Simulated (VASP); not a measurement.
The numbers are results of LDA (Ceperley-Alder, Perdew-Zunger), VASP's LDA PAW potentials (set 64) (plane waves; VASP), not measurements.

VASP input:

**INCAR**
```
SYSTEM=BaF2
PREC=Accurate; ENCUT=240; LREAL=.False.
LASPH=.True.
EDIFF=1E-03; NELM=100; ALGO=Normal
LMAXMIX=4
ISMEAR=0; SIGMA=0.01
IBRION=2; NSW=50; ISIF=3
EDIFFG=-0.01
LWAVE=.False.; LCHARG=.False.
```

### POSCAR
```
BaF2
1.0
  0.0000000000   3.0811140000   3.0811140000
  3.0811140000   0.0000000000   3.0811140000
  3.0811140000   3.0811140000   0.0000000000
Ba F
1 2
Cartesian
  0.0000000000   0.0000000000   0.0000000000
  1.5405570000   1.5405570000   1.5405570000
  4.6216710000   4.6216710000   4.6216710000
```

File KPOINTS:
```
Automatic mesh
0
Gamma
3 3 3
0 0 0
```

POTCAR, in this order: Ba_sv F (LDA.64 set). Program: vasp_std.

Output

### OSZICAR
```
       N       E                     dE             d eps       ncg     rms          rms(c)
DAV:   1     0.773283857798E+02    0.77328E+02   -0.91493E+03   136   0.773E+02
DAV:   2    -0.179075786162E+02   -0.95236E+02   -0.94937E+02   160   0.206E+02
DAV:   3    -0.201895235425E+02   -0.22819E+01   -0.22804E+01   160   0.367E+01
DAV:   4    -0.202244131202E+02   -0.34890E-01   -0.34887E-01   184   0.363E+00
DAV:   5    -0.202252136483E+02   -0.80053E-03   -0.80053E-03   152   0.414E-01    0.965E+00
DAV:   6    -0.194069386635E+02    0.81827E+00   -0.26321E-01   152   0.432E+00    0.580E+00
DAV:   7    -0.190340012323E+02    0.37294E+00   -0.32268E-01   160   0.528E+00    0.339E-01
DAV:   8    -0.190367627400E+02   -0.27615E-02   -0.16018E-02   152   0.103E+00    0.155E-01
DAV:   9    -0.190388991940E+02   -0.21365E-02   -0.34922E-03   128   0.445E-01    0.626E-02
DAV:  10    -0.190388394314E+02    0.59763E-04   -0.34950E-04    72   0.144E-01
   1 F= -.19038839E+02 E0= -.19038839E+02  d E =-.190388E+02
       N       E                     dE             d eps       ncg     rms          rms(c)
```

### OUTCAR
```
------------------------ aborting loop because EDIFF is reached ----------------------------------------
  FORCE on cell =-STRESS in cart. coord.  units (eV):
  Direction    XX          YY          ZZ          XY          YZ          ZX
  --------------------------------------------------------------------------------------
  Total      -40.5824211    -40.5824211    -40.5824211     -0.0000000      0.0000000     -0.0000000
  in kB    -1111.4635834  -1111.4635834  -1111.4635834     -0.0000000      0.0000000     -0.0000000
  external PRESSURE =   -1111.4635834 kB  Pullay stress =       0.0000000 kB
  volume of cell :       58.50
      direct lattice vectors                 reciprocal lattice vectors
     0.000000000  3.081114000  3.081114000    -0.162278968  0.162278968  0.162278968
     3.081114000  0.000000000  3.081114000     0.162278968 -0.162278968  0.162278968
     3.081114000  3.081114000  0.000000000     0.162278968  0.162278968 -0.162278968
 POSITION                                       TOTAL-FORCE (eV/Angst)
 -----------------------------------------------------------------------------------
      0.00000      0.00000      0.00000        -0.000000     -0.000000     -0.000000
      1.54056      1.54056      1.54056        -0.000000      0.000000     -0.000000
      4.62167      4.62167      4.62167         0.000000      0.000000      0.000000
 -----------------------------------------------------------------------------------
    total drift:                               -0.000000      0.000000      0.000000
  FREE ENERGIE OF THE ION-ELECTRON SYSTEM (eV)
  ---------------------------------------------------
  free  energy   TOTEN  =       -19.0388394314 eV

  energy  without entropy=      -19.0388394314  energy(sigma->0) =      -19.03883943
```
(Selected blocks of OUTCAR.)

stdout:
```
...
 Reading from existing POTCAR
 LDA part: xc-table for (Slater(with rela. corr.)+CA(PZ))
 , standard interpolation
 POSCAR, INCAR and KPOINTS ok, starting setup
 WAVECAR not read
 entering main loop
       N       E                     dE             d eps       ncg     rms          rms(c)
DAV:   1     0.773283857798E+02    0.77328E+02   -0.91493E+03   136   0.773E+02
DAV:   2    -0.179075786162E+02   -0.95236E+02   -0.94937E+02   160   0.206E+02
DAV:   3    -0.201895235425E+02   -0.22819E+01   -0.22804E+01   160   0.367E+01
DAV:   4    -0.202244131202E+02   -0.34890E-01   -0.34887E-01   184   0.363E+00
DAV:   5    -0.202252136483E+02   -0.80053E-03   -0.80053E-03   152   0.414E-01    0.965E+00
DAV:   6    -0.194069386635E+02    0.81827E+00   -0.26321E-01   152   0.432E+00    0.580E+00
DAV:   7    -0.190340012323E+02    0.37294E+00   -0.32268E-01   160   0.528E+00    0.339E-01
DAV:   8    -0.190367627400E+02   -0.27615E-02   -0.16018E-02   152   0.103E+00    0.155E-01
DAV:   9    -0.190388991940E+02   -0.21365E-02   -0.34922E-03   128   0.445E-01    0.626E-02
DAV:  10    -0.190388394314E+02    0.59763E-04   -0.34950E-04    72   0.144E-01
   1 F= -.19038839E+02 E0= -.19038839E+02  d E =-.190388E+02
 curvature:   0.00 expect dE= 0.000E+00 dE for cont linesearch  0.000E+00
 trial: gam= 0.00000 g(F)=  0.120E-44 g(S)=  0.795E+02 ort = 0.000E+00 (trialstep = 0.100E+01)
 search vector abs. value=  0.795E+02
 bond charge predicted
       N       E                     dE             d eps       ncg     rms          rms(c)

 -----------------------------------------------------------------------------
|                                                                             |
|     EEEEEEE  RRRRRR   RRRRRR   OOOOOOO  RRRRRR      ###     ###     ###     |
|     E        R     R  R     R  O     O  R     R     ###     ###     ###     |
|     E        R     R  R     R  O     O  R     R     ###     ###     ###     |
|     EEEEE    RRRRRR   RRRRRR   O     O  RRRRRR       #       #       #      |
|     E        R   R    R   R    O     O  R   R                               |
|     E        R    R   R    R   O     O  R    R      ###     ###     ###     |
|     EEEEEEE  R     R  R     R  OOOOOOO  R     R     ###     ###     ###     |
|                                                                             |
|     ERROR FEXCP: supplied Exchange-correletion table                        |
|      is too small, maximal index : 7888                                     |
|                                                                             |
|       ---->  I REFUSE TO CONTINUE WITH THIS SICK JOB ... BYE!!! <----       |
|                                                                             |
 -----------------------------------------------------------------------------
```

VASP stops with an error: ERROR FEXCP: supplied Exchange-correletion table is too small, maximal index : 7888 ----> I REFUSE TO CONTINUE WITH THIS SICK JOB ... BYE!!! <----

The run did not end as a converged relaxation. At this cut-off the stress carries a Pulay error, which pulls relaxed volumes low.

The structure comes from a computed database's BaF2 entry; how it stands against other phases isn't given here. The cell was not relaxed at this level. The k-mesh is coarse (spacing up to 0.59 per Å, 2π included), so the numbers may not be converged in it. The run is one of a series of settings (EDIFF = 1E-03, EDIFFG = -0.01, ENCUT = 240, IBRION = 2, ISIF = 3, NSW = 50, KPOINTS 3×3×3 Γ-centred mesh against the base run), some of them coarse on purpose.
